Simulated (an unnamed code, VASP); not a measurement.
# C7Cl (zigzag C ribbon N=7 Cl edges) in two plane-wave programs

One calculation is typed for both programs; each brings its own data sets. How far apart do they land? Of the first pair: The structure shown is the start of the unnamed-code relaxation below; VASP solves that cell, so the two are compared at the walk's first step.

Main program and level: unnamed code; plane waves, with VASP 6.6.1 beside it; PBE.

In doubt: warnings of the run leave room for a lower electronic state, so energies may not be the lowest and differences between runs may mislead.

## (1) Set-up

The cell holds 16 atoms: 2 Cl and 14 C. Cell: a = 24.050 Å, b = 7.000 Å, c = 2.460 Å, α = 90.0°, β = 90.0°, γ = 90.0°. Vacuum lies along a and b. The structure's axis is c.

## (2) the unnamed code: relaxation, PBE

The unnamed code runs on its default PAW (the set named soft_2) files.

The two programs are compared at the cell with which this relaxation starts, whose forces are those of its first step.

input.yaml reads:

```yaml
crystal:
  lattice:
    - [24.05, 0.0, 0.0]
    - [0.0, 7.0, 0.0]
    - [0.0, 0.0, 2.4595121467]
  atoms:
    - { symbol: Cl, position: [0.145530146, 0.5, 0.0] }
    - { symbol: C, position: [0.21954262, 0.5, 0.0], spin: 0.5 }
    - { symbol: C, position: [0.337629938, 0.5, 0.0] }
    - { symbol: C, position: [0.396673597, 0.5, 0.0] }
    - { symbol: C, position: [0.514760915, 0.5, 0.0] }
    - { symbol: C, position: [0.573804574, 0.5, 0.0] }
    - { symbol: C, position: [0.691891892, 0.5, 0.0] }
    - { symbol: C, position: [0.750935551, 0.5, 0.0] }
    - { symbol: C, position: [0.249064449, 0.5, 0.5] }
    - { symbol: C, position: [0.308108108, 0.5, 0.5] }
    - { symbol: C, position: [0.426195426, 0.5, 0.5] }
    - { symbol: C, position: [0.485239085, 0.5, 0.5] }
    - { symbol: C, position: [0.603326403, 0.5, 0.5] }
    - { symbol: C, position: [0.662370062, 0.5, 0.5] }
    - { symbol: C, position: [0.78045738, 0.5, 0.5], spin: -0.5 }
    - { symbol: Cl, position: [0.854469854, 0.5, 0.5] }
magnetization:
  spin_polarized: true
kpoints:
  mp_grid: { grid: [1, 1, 33] }
scf:
  occupations: { method: fermi_dirac, width: 0.05 }
hamiltonian:
  xc: pbe
relax:
  cell: { fix: [a, b, alpha, beta, gamma] }
  max_steps: 60
```

Command:

```sh
dft run input.yaml --threads 4 --pin off --max-ram 16384MiB --backend cpu --events-out ev --progress --plain --runs-dir out
```

Numbers of over 12 decimals in the logs are rounded to 6 here.

Output:

```text
Engine: dft, aarch64-unknown-linux-gnu
Pseudopotentials: kind: paw
Pseudopotential: Cl, paw, valence charge 7, recommended cutoff 420 eV (normal), Cl.paw
Pseudopotential: C, paw, valence charge 4, recommended cutoff 420 eV (normal), C.paw
Functional definition: PBE
  parameter kappa = 0.804
  parameter beta = 0.066725
  exchange = pbe_x(kappa = kappa, mu = beta*pi^2/3)
  correlation = pbe_c(beta = beta)
Crystal: 16 atoms, lattice volume = 414.059 Å³
Basis set: ecut = 420 eV, 8039 PW (Γ), exchange–correlation on 324×96×36 points (8 copies of the dense FFT grid, shifted against one another)
Bands: 52, of which v1, the nominal top of the filled ones, is band 35 counted from 1 (34 counted from 0)
Symmetry: 4 space group operations
Space group: Pmm2 (ITA 25), of the structure as read, at distance tolerance 7.5e-5 Å
Magnetic group: BNS 51.293 (UNI 391), of the structure as read, at distance tolerance 7.5e-5 Å
k-points: 17 of 33
Non-local potential: Cl, projectors of the file, l = 0: 2, l = 1: 2, l = 2: 2
Non-local potential: C, projectors of the file, l = 0: 2, l = 1: 2, l = 2: 1
PAW form: soft (Blöchl's): semilocal exchange-correlation on the pseudo side does not see the compensation charge
PAW one-centre angular grid: Cl, 110 points (default); XC on 64 Gauss nodes
PAW one-centre angular grid: C, 110 points (default); XC on 64 Gauss nodes
Initial density: superposition of atomic densities (neutral atoms: chi_scale 0, normalization atom)
Starting moments: Σ|m| = 1 μB on 2 of 16 sites
Starting magnetic order: antiferromagnet; an inversion exchanges its spin sublattices: spin-degenerate at every k-point
Initial wavefunctions: pseudopotential atomic-orbital guess
Functional: x = pbe(κ = 0.804, μ = 0.219515), c = pbe(β = 0.066725)
SCF iter   1: F=—  HF=-5679.216765 eV  |F-HF|=—  |Δ(HF+E_count)|=         —  Δρ=3.83e-2 (↑3.83e-2 ↓3.83e-2)  dr2=4.90e1  dr2_m=9.09e-2  M=0.000 μB ∫|m|=0.413 μB  β_m=0.30  ethr=3.10e-3  ⟨swp⟩=7.1  Hψ=8461  notcnv=0  defer=126
preconditioner: auto → LDOS  [metal: Δε(μ)=0.106 eV  Ē_g=15.226 eV  σ=0.050 eV  W_gap=0.42  n_scr=54 (ndim 8)  ℏωp=15.3 eV  f_vac=0.522  D(μ)=3.11/eV (n_scr^D=18)]
spin=Collinear: LDOS preconditioning applied to the charge; magnetization (m = ρ↑ − ρ↓) channel mixes plain (no charge-response kernel on spin).
SCF iter   2: F=—  HF=-5673.297928 eV  |F-HF|=—  |Δ(HF+E_count)|=    5.92e0  Δρ=2.45e-2 (↑2.45e-2 ↓2.45e-2)  dr2=2.16e1  dr2_m=5.55e-2  M=-0.000 μB ∫|m|=0.324 μB  β_m=0.30  ethr=3.10e-3  ⟨swp⟩=2.7  Hψ=3582  notcnv=0  defer=314
SCF iter   3: F=—  HF=-5669.326968 eV  |F-HF|=—  |Δ(HF+E_count)|=    3.97e0  Δρ=7.31e-3 (↑7.31e-3 ↓7.31e-3)  dr2=2.12e0  dr2_m=3.00e-2  M=-0.000 μB ∫|m|=0.275 μB  β_m=0.30  ethr=3.10e-3  ⟨swp⟩=3.5  Hψ=3583  notcnv=0  defer=274
SCF iter   4: F=—  HF=-5669.249411 eV  |F-HF|=—  |Δ(HF+E_count)|=   7.76e-2  Δρ=5.90e-3 (↑5.90e-3 ↓5.90e-3)  dr2=8.64e-1  dr2_m=2.04e-2  M=-0.000 μB ∫|m|=0.211 μB  β_m=0.30  ethr=3.02e-3  ⟨swp⟩=1.1  Hψ=2047  notcnv=0  defer=276
SCF iter   5: F=—  HF=-5669.214093 eV  |F-HF|=—  |Δ(HF+E_count)|=   3.53e-2  Δρ=2.72e-3 (↑2.72e-3 ↓2.72e-3)  dr2=6.77e-2  dr2_m=8.21e-3  M=0.000 μB ∫|m|=0.249 μB  β_m=0.30  ethr=1.23e-3  ⟨swp⟩=3.3  Hψ=1879  notcnv=0  defer=289
SCF iter   6: F=—  HF=-5669.213994 eV  |F-HF|=—  |Δ(HF+E_count)|=   9.86e-5  Δρ=1.57e-3 (↑1.57e-3 ↓1.57e-3)  dr2=1.35e-2  dr2_m=4.87e-3  M=0.000 μB ∫|m|=0.235 μB  β_m=0.30  ethr=9.67e-5  ⟨swp⟩=2.7  Hψ=3050  notcnv=0  defer=354
SCF iter   7: F=—  HF=-5669.217368 eV  |F-HF|=—  |Δ(HF+E_count)|=   3.37e-3  Δρ=9.40e-4 (↑9.40e-4 ↓9.39e-4)  dr2=4.44e-3  dr2_m=2.87e-3  M=0.000 μB ∫|m|=0.228 μB  β_m=0.30  ethr=1.93e-5  ⟨swp⟩=2.3  Hψ=2761  notcnv=0  defer=354
Mixer restart at iter 7: flushing history
spin-set hold released at iteration 7 (site moments contracting): the magnetisation degrees of freedom join the quasi-Newton model from the next iteration; the mixer history was flushed
SCF iter   8: F=—  HF=-5669.218391 eV  |F-HF|=—  |Δ(HF+E_count)|=   1.02e-3  Δρ=7.43e-4 (↑7.43e-4 ↓7.41e-4)  dr2=2.36e-3  dr2_m=1.81e-3  M=0.000 μB ∫|m|=0.218 μB  β_m=0.65  ethr=6.34e-6  ⟨swp⟩=1.0  Hψ=1414  notcnv=0  defer=354
SCF iter   9: F=—  HF=-5669.220396 eV  |F-HF|=—  |Δ(HF+E_count)|=   2.01e-3  Δρ=2.30e-4 (↑2.29e-4 ↓2.30e-4)  dr2=4.73e-4  dr2_m=1.38e-4  M=0.000 μB ∫|m|=0.177 μB  β_m=0.65  ethr=3.37e-6  ⟨swp⟩=2.0  Hψ=2695  notcnv=0  defer=354
[...]
SCF iter   8: F=—  HF=-5669.542334 eV  |F-HF|=—  |Δ(HF+E_count)|=  6.50e-10  Δρ=2.62e-7 (↑2.62e-7 ↓1.88e-7)  dr2=1.30e-10  dr2_m=1.65e-10  M=-0.000 μB ∫|m|=0.000 μB  β_m=0.56  ethr=1.00e-12  ⟨swp⟩=2.9  Hψ=5971  notcnv=0
SCF iter   9: F=—  HF=-5669.542334 eV  |F-HF|=—  |Δ(HF+E_count)|=   1.15e-9  Δρ=2.37e-7 (↑2.36e-7 ↓2.37e-7)  dr2=2.38e-10  dr2_m=2.00e-10  M=-0.000 μB ∫|m|=0.000 μB  β_m=0.78  ethr=1.00e-12  ⟨swp⟩=4.0  Hψ=5130  notcnv=0
SCF iter  10: F=—  HF=-5669.542334 eV  |F-HF|=—  |Δ(HF+E_count)|=   2.03e-9  Δρ=3.15e-7 (↑3.15e-7 ↓2.93e-7)  dr2=9.80e-10  dr2_m=2.91e-10  M=-0.000 μB ∫|m|=0.000 μB  β_m=0.85  ethr=1.00e-12  ⟨swp⟩=2.0  Hψ=2740  notcnv=0  defer=16  recentre
[...]
iter 15 did not close the SCF: its close was put off for a magnetic moment that had not settled (scf_convergence_deferred on its scf_iter line)
SCF iter  15: F=-5669.542334 eV  HF=-5669.542334 eV  |F-HF|=4.64e-11  |Δ(HF+E_count)|=   1.19e-9  Δρ=2.04e-7 (↑2.04e-7 ↓1.72e-7)  dr2=1.43e-10  dr2_m=1.34e-10  M=-0.000 μB ∫|m|=0.000 μB  β_m=1.00  ethr=1.00e-12  ⟨swp⟩=3.0  Hψ=6525  notcnv=0
SCF iter  16: F=-5669.542334 eV  HF=-5669.542334 eV  |F-HF|=2.00e-11  |Δ(HF+E_count)|=  7.41e-10  Δρ=8.16e-8 (↑4.30e-8 ↓8.16e-8)  dr2=4.63e-11  dr2_m=1.27e-11  M=-0.000 μB ∫|m|=0.000 μB  ethr=1.00e-12  ⟨swp⟩=2.9  Hψ=6688  notcnv=0
the starting moments were not kept: the SCF closed with an absolute magnetisation of 7.2e-5 μB, where they sum to 1 μB in size (2 sites). That is at most 0.1 of that sum.
The SCF converged. Along the directions that its mixing steps explored, a Ritz value of the dielectric operator 1 − χ₀K read negative at each of the last 4 readings (its real part and the size of its imaginary part sum to between -0.15 and -0.15).
SCF 5 converged in 16 iterations: F = -5669.542334 eV  dr2 = 4.63e-11
relax step   5: F+E_penalty+E_count = -5669.54233436 eV  Δ(F+E_penalty+E_count) = -9.027e-3 eV  max|allowed force component| = 8.399e-3 eV/Å  Δτ_max = 0.0000 Å  P = +0.053 GPa  Ω = 422.333 Å³  fix = [a, b, alpha, beta, gamma]  reactions: a -0.027, b +0.139 GPa  stress off target by 4.71e-2 GPa on what of the cell is left free  SCF on the basis re-selected at this cell (its energy is not comparable with the rows above)  (16 SCF iters)
basis re-selected at this cell: Δ(F+E_penalty+E_count) = -9.027e-3 eV, ΔP = +0.032 GPa vs the last step (what re-selecting the basis moved, of the pressure what is left beyond the Pulay correction that the steps carried, after the strain that the cell walked since its last selection, with what the two solves' SCF thresholds leave and, on support functions, any second-order correction that the steps lacked; it is no m [...]
SCF converged after 16 iterations
Magnetization: -0.0000 μB (35.0000 up, 35.0000 down)
Absolute magnetization: 0.0001 μB (∫|ρ↑−ρ↓|, with the PAW one-centre terms)
Spin contamination: 0.0000 ħ² per cell (⟨S²⟩ above its minimum at these occupations)
Per-site moments (μB) at R_I (Å): [(-3.0582411901967e-6, 0.719629), (-9.938404634149384e-6, 0.583483), (9.531988337543122e-7, 0.590303), (-9.890484592390544e-7, 0.590303), (4.82919929670227e-7, 0.589319), (-3.897170559816242e-7, 0.589319), (1.5514525336291957e-6, 0.591972), (-8.638392961090762e-7, 0.583483), (1.8768030594044971e-6, 0.583483), (-2.8946181610408815e-6, 0.591972), (5.574623509251105e-7, 0.589319), (-4.918762883013623e-7, 0.589319), (6.752631018210759e-7, 0.590303), (-5.04766689652997e-7, 0.590303), (4.6723250598487665e-6, 0.583483), (1.449661847645047e-6, 0.719629)]
Free energy (F): -5669.542334 eV
Harris-Foulkes:  -5669.542334 eV  (|F-HF|=2.00e-11)
Internal energy: -5669.513204 eV  (E = F + TS)
E sigma→0 (E₀):  -5669.527769 eV
Entropy (-TS):   -0.029131 eV (-1.821 meV/atom)
Fermi energy:    0.191269 eV
--- Per-component energies (eV) ---
  E_band       = -621.264686
  E_kinetic    = 1588.587423
  E_local      = -12572.387296  (includes V_loc(G=0)·N_el)
  E_nonlocal   = 437.219116
  E_hartree    = 5542.412135
  E_xc         = -883.186784
  E_vxc        = -1072.072021  (∫ρ·V_xc dr)
  E_paw        = -2708.139574  (= ΣΔE_a)
  E_vpaw       = -87.436290  (= ΣTr[D̂ρ^β])
  E_aug_tail   = 0.000282  (compensation charges beyond the density's cutoff)
  E_ewald      = 2925.981495
  E_smearing   = -0.029131  (= −TS)
  E_closure    = -0.000000  (closes the sum)
  Σ components = -5669.542334   (vs F -5669.542334, Δ=0.00e0)
--- Forces (eV/Å), atoms counted from 1 ---
  atom   1  Cl    -0.00171627    -0.00000000    -0.00000000
  atom   2  C      0.00531003     0.00000000     0.00000000
  atom   3  C      0.00614043     0.00000000     0.00000000
  atom   4  C     -0.00839513    -0.00000000    -0.00000000
  atom   5  C      0.00033023     0.00000000     0.00000000
  atom   6  C     -0.00224299    -0.00000000    -0.00000000
  atom   7  C     -0.00598150    -0.00000000    -0.00000000
  atom   8  C      0.00294757     0.00000000     0.00000000
  atom   9  C     -0.00295551    -0.00000000    -0.00000000
  atom  10  C      0.00598478     0.00000000     0.00000000
  atom  11  C      0.00224311     0.00000000     0.00000000
  atom  12  C     -0.00033237    -0.00000000    -0.00000000
  atom  13  C      0.00839844     0.00000000     0.00000000
  atom  14  C     -0.00614074    -0.00000000    -0.00000000
  atom  15  C     -0.00531177    -0.00000000    -0.00000000
  atom  16  Cl     0.00171658     0.00000000     0.00000000
  max |Σ_I F_I| component: 5.11e-6 eV/Å
--- Stress (GPa, compression-positive) ---
       -0.027190      -0.000000      -0.000000
       -0.000000       0.138870       0.000000
       -0.000000       0.000000       0.047077
  P = ⅓ Tr σ = 0.0529 GPa (0.529 kbar)
--- Relaxed structure (4 steps of the walk, 4 accepted, 1 SCFs on fresh bases) ---
  F+E_penalty+E_count = -5669.54233436 eV   max|allowed force component| = 8.399e-3 eV/Å   (the final SCF, on the basis selected at the relaxed cell)
  cell:  # Å, volume = 422.3329 Å³
    - [24.05, 0, 0]
    - [0, 7.0, 0]
    - [0, 0, 2.508660]
  atoms:
    - { symbol: Cl, position: [0.148537, 0.5, 0.0] }
    - { symbol: C, position: [0.221075, 0.5, 0.0] }
    - { symbol: C, position: [0.337244, 0.5, 0.0] }
    - { symbol: C, position: [0.396746, 0.5, 0] }
    - { symbol: C, position: [0.514630, 0.5, 0] }
    - { symbol: C, position: [0.574033, 0.5, 0] }
    - { symbol: C, position: [0.691747, 0.5, 0.0] }
    - { symbol: C, position: [0.751739, 0.5, 0] }
    - { symbol: C, position: [0.248261, 0.5, 0.500000] }
    - { symbol: C, position: [0.308253, 0.5, 0.500000] }
    - { symbol: C, position: [0.425967, 0.5, 0.500000] }
    - { symbol: C, position: [0.485370, 0.5, 0.500000] }
    - { symbol: C, position: [0.603254, 0.5, 0.500000] }
    - { symbol: C, position: [0.662756, 0.5, 0.500000] }
    - { symbol: C, position: [0.778925, 0.5, 0.500000] }
    - { symbol: Cl, position: [0.851463, 0.5, 0.500000] }
```

The job ended after 4 min (4 threads of Arm Neoverse V1, shared host; peak memory 1.2 GiB).

The column dr2 measures how far the density is from self-consistency, as an energy; F and HF (Harris–Foulkes) agree once it is small.

(Part 1 of 3 ends here.)

[Lines on the potential files, build, host, timing and source positions are cut from VASP's logs without a mark.]

[Logs are printed without paths, hosts, clocks, repeated set-up lines and the standing remarks that a program may print on its own settings, such as how far it seeks lower states.]

[Hosts, paths, dates, database ids (printed as entryN), source tags and the programs' standing remarks are cut or masked in the printed files.]

[VASP runs that did not converge can be left out without a line of their own.]
